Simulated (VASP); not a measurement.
The system is CdHgSe2.

```
Cd Se Hg
1.0
     4.10951    0.00000    0.00000
     0.00000    4.10951    0.00000
     0.00000    0.00000    5.81172
Cd Se Hg
1 2 1
Cartesian
  0.0000 0.0000 0.0000
  0.0000 2.0548 1.4529
  2.0548 0.0000 4.3588
  2.0548 2.0548 2.9059
```

The cell was built by a generator and needn't be a form met in nature.

```yaml
Program: VASP 6.6.1
Task: relaxation of cell and atoms
Functional: PBE
Potentials_or_basis: VASP PAW PBE potentials, release 64 (Cd, Se, Hg)
Cutoff: 600 eV
k_mesh: 6 × 6 × 4
Occupations: fermi-dirac, width 0.02 eV
Spin: no spin polarisation
```

At the start: pressure 15.6 GPa; volume 24.54 Å³/atom.

Question: Where does the relaxation end?

Answer: Over 9 steps the energy falls by 231.8 meV/atom and the volume is 30.37 Å³/atom (+23.8 %); space group P-4m2 (No. 115, to 0.05 Å).

The path:
```csv
step,energy change (eV),largest force (eV/Å),pressure (GPa),volume (Å³)
1,0.0000,0.3173,15.61,98.15
2,-0.7340,0.0318,-3.76,136.18
3,-0.9265,0.0692,0.08,121.24
4,-0.9266,0.0670,-0.09,121.74
5,-0.9270,0.0456,0.01,121.45
6,-0.9271,0.0277,0.09,121.22
7,-0.9273,0.0075,0.02,121.42
8,-0.9273,0.0007,-0.01,121.50
9,-0.9273,0.0002,-0.01,121.49
```

Final structure:
```
Cd Se Hg
1.0
     4.41528    0.00000    0.00000
     0.00000    4.41528    0.00000
     0.00000    0.00000    6.23202
Cd Se Hg
1 2 1
Direct
  0.00000 0.00000 0.00000
  0.00000 0.50000 0.24672
  0.50000 0.00000 0.75328
  0.50000 0.50000 0.50000
```

Caveat: the volume moved by over 15 % at a fixed basis, so the end points are rough.

The PBE cell relaxation behind this (4 atoms in its input) needed 4.3 min of wall time on one MPI rank of Intel Xeon Platinum 8488C (Sapphire Rapids). The command was `mpirun -np 1 vasp_std > vasp.out`. The host was shared with other jobs, which can slow a run.
